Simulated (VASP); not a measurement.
A run of VASP 6.6.1 is set up as follows.

File INCAR:

```
ALGO = Fast ; EDIFF = 1E-6
ENCUT = 520 ; GGA = RE
ISIF = 2 ; ISMEAR = 1
LASPH = T ; LCHARG = T
LELF = T ; LREAL = F
LVHAR = T ; LWAVE = F
NBANDS = 43 ; NELM = 100
PREC = Accurate ; SIGMA = 0.0634
```

KPOINTS

```
Automatic mesh
0
Gamma
  4 5 3
  0.5 0 0
```

Contents of POSCAR:

```
SrAg4B4
1.0
   -2.0563420000      2.0601740000      4.9174560000
    4.1149560000      0.0002980000      0.0008250000
    2.0569390000      6.1784850000     -4.9163560000
B Ag Sr
4 4 1
Direct
    0.1137590000      0.4158390000      0.3013100000
    0.5588530000      0.3785910000      0.7980500000
    0.3989200000      0.5777140000      0.2004870000
    0.8958480000      0.6479670000      0.6912440000
    0.0919760000      0.2413620000      0.6132480000
    0.6273420000      0.3258330000      0.1122130000
    0.3796590000      0.7451940000      0.8813030000
    0.9072490000      0.7221860000      0.4005140000
    0.9792650000      0.0036480000      0.9826220000
```

Potentials or basis: VASP PAW PBE potentials, release 64 (B, Ag, Sr_sv).

Run with:

```sh
$ cat potpaw_PBE.64/B/POTCAR potpaw_PBE.64/Ag/POTCAR potpaw_PBE.64/Sr_sv/POTCAR > POTCAR
$ mpirun -np 1 vasp_std > vasp.out
```

Q: Estimate the largest force.

A: 2.113 eV/Å.

Q: What does it give for the pressure?

A: -4.1 GPa.

Forces on the atoms (eV/Å):
```
B   -0.112 -0.297  1.890
B    0.265  0.235  1.354
B    0.302 -0.054 -2.091
B   -0.570 -0.071 -1.378
Ag  -0.687  0.841  0.464
Ag  -1.279  1.115 -0.623
Ag   0.868 -1.178  0.132
Ag   0.863 -1.071  0.016
Sr   0.349  0.480  0.236
```

Caveat: the PAW data sets were made with another functional, which shifts forces and pressure a little.

Time and hardware: the revPBE single point behind this (9 atoms in its input) took 4.7 min on one MPI rank of Intel Xeon Platinum 8559C (Emerald Rapids). The host was shared with other jobs, which can slow a run.
